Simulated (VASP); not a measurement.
Method: PBE GGA, VASP's PBE PAW potentials (set 64) (plane waves; VASP).

The input files of a VASP run:

INCAR:
```
EDIFFG = -0.01   # ionic stop
LMAXMIX = 4   # l cut-off of mixed one-centre charges
ALGO = Normal
NELM = 100
SIGMA = 0.1
ENCUT = 480
ISMEAR = 1   # Methfessel-Paxton
NSW = 60   # most ionic steps
IBRION = 2
EDIFF = 1E-6
LWAVE = F
SYSTEM = Ge
ISIF = 3   # ions, shape and volume
LCHARG = F
LASPH = T
LREAL = F   # projection in real space or not
GGA = PE
PREC = Accurate
```

### POSCAR
```
Ge
1
    0.0000000000     2.8918488805     2.8918488805
    2.8918488805    -0.0000000000     2.8918488805
    2.8918488805     2.8918488805     0.0000000000
Ge
2
Direct
  0.0000000000   0.0000000000   0.0000000000
  0.2500000000   0.2500000000   0.2500000000
```

File KPOINTS:
```
Automatic mesh
0
Gamma
10 10 10
0 0 0
```

POTCAR, in this order: Ge (PBE.64 set). Program: vasp_std.

Output

### OUTCAR
```
 ion  position               nearest neighbor table
   1  0.000  0.000  0.000-   2 2.50   2 2.50   2 2.50   2 2.50
   2  0.250  0.250  0.250-   1 2.50   1 2.50   1 2.50   1 2.50
  LATTYP: Found a face centered cubic cell.
 ALAT       =     5.7836977610
 Subroutine PRICEL returns:
 Original cell was already a primitive cell.
 Subroutine GETGRP returns: Found 48 space group operations
The static configuration has the point symmetry T_d .
 The point group associated with its full space group is O_h .
The dynamic configuration has the point symmetry T_d .
 Subroutine INISYM returns: Found 48 space group operations
 Subroutine IBZKPT returns following result:
 Found     47 irreducible k-points:

 Following reciprocal coordinates:
            Coordinates               Weight
  0.000000  0.000000  0.000000      1.000000
  0.100000  0.000000  0.000000      8.000000
  0.200000  0.000000  0.000000      8.000000
  0.300000  0.000000  0.000000      8.000000
  0.400000  0.000000  0.000000      8.000000
  0.500000  0.000000  0.000000      4.000000
  0.100000  0.100000  0.000000      6.000000
  0.200000  0.100000  0.000000     24.000000
  0.300000  0.100000  0.000000     24.000000
  0.400000  0.100000  0.000000     24.000000
  0.500000  0.100000  0.000000     24.000000
 -0.400000  0.100000  0.000000     24.000000
 -0.300000  0.100000  0.000000     24.000000
 -0.200000  0.100000  0.000000     24.000000
 -0.100000  0.100000  0.000000     12.000000
  0.200000  0.200000  0.000000      6.000000
  0.300000  0.200000  0.000000     24.000000
  0.400000  0.200000  0.000000     24.000000
  0.500000  0.200000  0.000000     24.000000
 -0.400000  0.200000  0.000000     24.000000
 -0.300000  0.200000  0.000000     24.000000
 -0.200000  0.200000  0.000000     12.000000
  0.300000  0.300000  0.000000      6.000000
  0.400000  0.300000  0.000000     24.000000
  0.500000  0.300000  0.000000     24.000000
 -0.400000  0.300000  0.000000     24.000000
 -0.300000  0.300000  0.000000     12.000000
  0.400000  0.400000  0.000000      6.000000
  0.500000  0.400000  0.000000     24.000000
 -0.400000  0.400000  0.000000     12.000000
  0.500000  0.500000  0.000000      3.000000
  0.300000  0.200000  0.100000     24.000000
  0.400000  0.200000  0.100000     48.000000
  0.500000  0.200000  0.100000     48.000000
 -0.400000  0.200000  0.100000     24.000000
  0.400000  0.300000  0.100000     24.000000
  0.500000  0.300000  0.100000     48.000000
 -0.400000  0.300000  0.100000     48.000000
 -0.300000  0.300000  0.100000     48.000000
 -0.200000  0.300000  0.100000     24.000000
   k-points           NKPTS =     47   k-points in BZ     NKDIM =     47   number of bands    NBANDS=      8
   number of dos      NEDOS =    301   number of ions     NIONS =      2
   total plane-waves  NPLWV =  27000
   dimension x,y,z NGX =    30 NGY =   30 NGZ =   30
   dimension x,y,z NGXF=    60 NGYF=   60 NGZF=   60
   ions per type =               2
   PREC   = accura    normal or accurate (medium, high low for compatibility)
   ISTART =      0    job   : 0-new  1-cont  2-samecut
   ICHARG =      2    charge: 1-file 2-atom 10-const
   ISPIN  =      1    spin polarized calculation?
   LNONCOLLINEAR =      F non collinear calculations
   LSORBIT =      F    spin-orbit coupling
   INIWAV =      1    electr: 0-lowe 1-rand  2-diag
   ENCUT  =  480.0 eV  35.28 Ry    5.94 a.u.   7.31  7.31  7.31*2*pi/ulx,y,z
   NELM   =    100;   NELMIN=  2; NELMDL= -5     # of ELM steps
   EDIFF  = 0.1E-05   stopping-criterion for ELM
   LREAL  =      F    real-space projection
   NLSPLINE    = F    spline interpolate recip. space projectors
...
```

**OSZICAR**
```
       N       E                     dE             d eps       ncg     rms          rms(c)
DAV:   1     0.122132083528E+02    0.12213E+02   -0.31436E+03   752   0.761E+02
DAV:   2    -0.860806110125E+01   -0.20821E+02   -0.20415E+02  1104   0.832E+01
DAV:   3    -0.905304103380E+01   -0.44498E+00   -0.44500E+00   920   0.150E+01
DAV:   4    -0.905397893718E+01   -0.93790E-03   -0.93874E-03  1112   0.709E-01
DAV:   5    -0.905397981599E+01   -0.87881E-06   -0.87905E-06   904   0.146E-02    0.282E+00
DAV:   6    -0.900734707227E+01    0.46633E-01   -0.25033E-02   880   0.946E-01    0.173E+00
DAV:   7    -0.898483387622E+01    0.22513E-01   -0.54408E-02   896   0.147E+00    0.108E-01
DAV:   8    -0.898594111952E+01   -0.11072E-02   -0.14883E-03   824   0.241E-01    0.270E-02
DAV:   9    -0.898610233618E+01   -0.16122E-03   -0.17323E-04  1048   0.935E-02    0.161E-02
DAV:  10    -0.898611003737E+01   -0.77012E-05   -0.29019E-05   792   0.401E-02    0.557E-03
DAV:  11    -0.898611030863E+01   -0.27126E-06   -0.43386E-07   864   0.449E-03
   1 F= -.89861103E+01 E0= -.89861409E+01  d E =-.898611E+01
```

**OUTCAR**
```
------------------------ aborting loop because EDIFF is reached ----------------------------------------
  FORCE on cell =-STRESS in cart. coord.  units (eV):
  Direction    XX          YY          ZZ          XY          YZ          ZX
  --------------------------------------------------------------------------------------
  Total       -0.0175854     -0.0175854     -0.0175854     -0.0000000      0.0000000      0.0000000
  in kB       -0.5825142     -0.5825142     -0.5825142     -0.0000000      0.0000000      0.0000000
  external PRESSURE =      -0.5825142 kB  Pullay stress =       0.0000000 kB
  volume of cell :       48.37
      direct lattice vectors                 reciprocal lattice vectors
     0.000000000  2.891848880  2.891848880    -0.172899768  0.172899768  0.172899768
     2.891848880  0.000000000  2.891848880     0.172899768 -0.172899768  0.172899768
     2.891848880  2.891848880  0.000000000     0.172899768  0.172899768 -0.172899768
 POSITION                                       TOTAL-FORCE (eV/Angst)
 -----------------------------------------------------------------------------------
      0.00000      0.00000      0.00000        -0.000000     -0.000000     -0.000000
      1.44592      1.44592      1.44592         0.000000      0.000000      0.000000
 -----------------------------------------------------------------------------------
    total drift:                               -0.000000     -0.000000      0.000000
  FREE ENERGIE OF THE ION-ELECTRON SYSTEM (eV)
  ---------------------------------------------------
  free  energy   TOTEN  =        -8.9861103086 eV

  energy  without entropy=       -8.9862019887  energy(sigma->0) =       -8.98614087

 reached required accuracy - stopping structural energy minimisation
```
(Selected blocks of OUTCAR.)

The compound is Ge in the diamond structure. It was relaxed first, which changed the volume by +7 %. The start is the result of an earlier pass.
